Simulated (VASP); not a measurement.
Method: PBE GGA, VASP's PBE PAW potentials (set 64) (plane waves; VASP).

The input files of a VASP run:

**POSCAR**
```
BN
1.0
  0.0000000000   1.7757130155   1.7757130155
  1.7757130155   0.0000000000   1.7757130155
  1.7757130155   1.7757130155   0.0000000000
B N
1 1
direct
  0.0000000000   0.0000000000   0.0000000000
  0.2500000000   0.2500000000   0.2500000000
```

### KPOINTS
```
K-points
0
Gamma
  10 10 10
```

INCAR:
```
SYSTEM = BN
PREC = Accurate
ENCUT = 520
EDIFF = 1E-6
NELM = 100
ALGO = Normal
LREAL = .FALSE.
LASPH = .TRUE.
ISMEAR = 0
SIGMA = 0.05
GGA = PE
LWAVE = .TRUE.
LCHARG = .FALSE.
```

POTCAR, in this order: B N (PBE.64 set). Program: vasp_std.

Output

**OSZICAR**
```
       N       E                     dE             d eps       ncg     rms          rms(c)
DAV:   1     0.942783459004E+01    0.94278E+01   -0.53845E+03   816   0.101E+03
DAV:   2    -0.182867613812E+02   -0.27715E+02   -0.26872E+02  1032   0.178E+02
DAV:   3    -0.184471805600E+02   -0.16042E+00   -0.16042E+00   904   0.171E+01
DAV:   4    -0.184473096818E+02   -0.12912E-03   -0.12912E-03  1024   0.420E-01
DAV:   5    -0.184473097059E+02   -0.24104E-07   -0.24104E-07   832   0.411E-03    0.702E+00
DAV:   6    -0.175022751848E+02    0.94503E+00   -0.33696E+00   920   0.138E+01    0.349E+00
DAV:   7    -0.174105621466E+02    0.91713E-01   -0.12706E-01   960   0.341E+00    0.199E+00
DAV:   8    -0.173943988803E+02    0.16163E-01   -0.44276E-02   928   0.195E+00    0.223E-01
DAV:   9    -0.173946421426E+02   -0.24326E-03   -0.50160E-04   784   0.259E-01    0.814E-02
DAV:  10    -0.173947107055E+02   -0.68563E-04   -0.13118E-04  1064   0.117E-01    0.161E-02
DAV:  11    -0.173947148417E+02   -0.41362E-05   -0.57528E-06   816   0.248E-02    0.618E-03
DAV:  12    -0.173947148979E+02   -0.56228E-07   -0.90072E-07   392   0.842E-03
   1 F= -.17394715E+02 E0= -.17394715E+02  d E =-.905270E-16
```

OUTCAR:
```
------------------------ aborting loop because EDIFF is reached ----------------------------------------
  FORCE on cell =-STRESS in cart. coord.  units (eV):
  Direction    XX          YY          ZZ          XY          YZ          ZX
  --------------------------------------------------------------------------------------
  Total        1.8107343      1.8107343      1.8107343     -0.0000000      0.0000000     -0.0000000
  in kB      259.0699188    259.0699188    259.0699188     -0.0000000      0.0000000     -0.0000000
  external PRESSURE =     259.0699188 kB  Pullay stress =       0.0000000 kB
  volume of cell :       11.20
      direct lattice vectors                 reciprocal lattice vectors
     0.000000000  1.775713016  1.775713016    -0.281577032  0.281577032  0.281577032
     1.775713016  0.000000000  1.775713016     0.281577032 -0.281577032  0.281577032
     1.775713016  1.775713016  0.000000000     0.281577032  0.281577032 -0.281577032
  FREE ENERGIE OF THE ION-ELECTRON SYSTEM (eV)
  ---------------------------------------------------
  free  energy   TOTEN  =       -17.3947148979 eV

  energy  without entropy=      -17.3947148979  energy(sigma->0) =      -17.39471490
```
(Selected blocks of OUTCAR.)

**OUTCAR**
```
 val. band max:        8.0729018829   @ k =   0.0000   0.0000   0.0000

 cond. band min:      12.5866541294   @ k =   0.5000   0.5000   0.0000


 Fermi energy:         8.3354068941

 k-point     1 :       0.0000    0.0000    0.0000
  band No.  band energies     occupation
      1     -12.7760      2.00000
      2       8.0729      2.00000
      3       8.0729      2.00000
      4       8.0729      2.00000
      5      17.1471      0.00000
      6      17.1471      0.00000
      7      17.1471      0.00000
      8      19.3022      0.00000

 k-point     2 :       0.1000    0.0000    0.0000
  band No.  band energies     occupation
      1     -12.5224      2.00000
      2       6.7561      2.00000
      3       7.8034      2.00000
      4       7.8034      2.00000
      5      17.5194      0.00000
      6      17.5544      0.00000
      7      17.5544      0.00000
      8      20.0425      0.00000

 k-point     3 :       0.2000    0.0000    0.0000
  band No.  band energies     occupation
      1     -11.7744      2.00000
      2       3.9346      2.00000
      3       7.2005      2.00000
      4       7.2005      2.00000
      5      18.0420      0.00000
      6      18.3897      0.00000
      7      18.3897      0.00000
      8      21.6314      0.00000

 k-point     4 :       0.3000    0.0000    0.0000
  band No.  band energies     occupation
      1     -10.5868      2.00000
      2       0.8517      2.00000
      3       6.5930      2.00000
      4       6.5930      2.00000
      5      18.4953      0.00000
      6      18.9652      0.00000
      7      18.9652      0.00000
      8      22.9449      0.00000

 k-point     5 :       0.4000    0.0000    0.0000
  band No.  band energies     occupation
      1      -9.1552      2.00000
      2      -1.8302      2.00000
      3       6.1760      2.00000
      4       6.1760      2.00000
      5      18.8128      0.00000
      6      19.0906      0.00000
      7      19.0906      0.00000
...
```

The compound is BN in the zinc blende structure. The cell is compressed, not relaxed to its PBE equilibrium volume, hence the pressure of about 26 GPa.
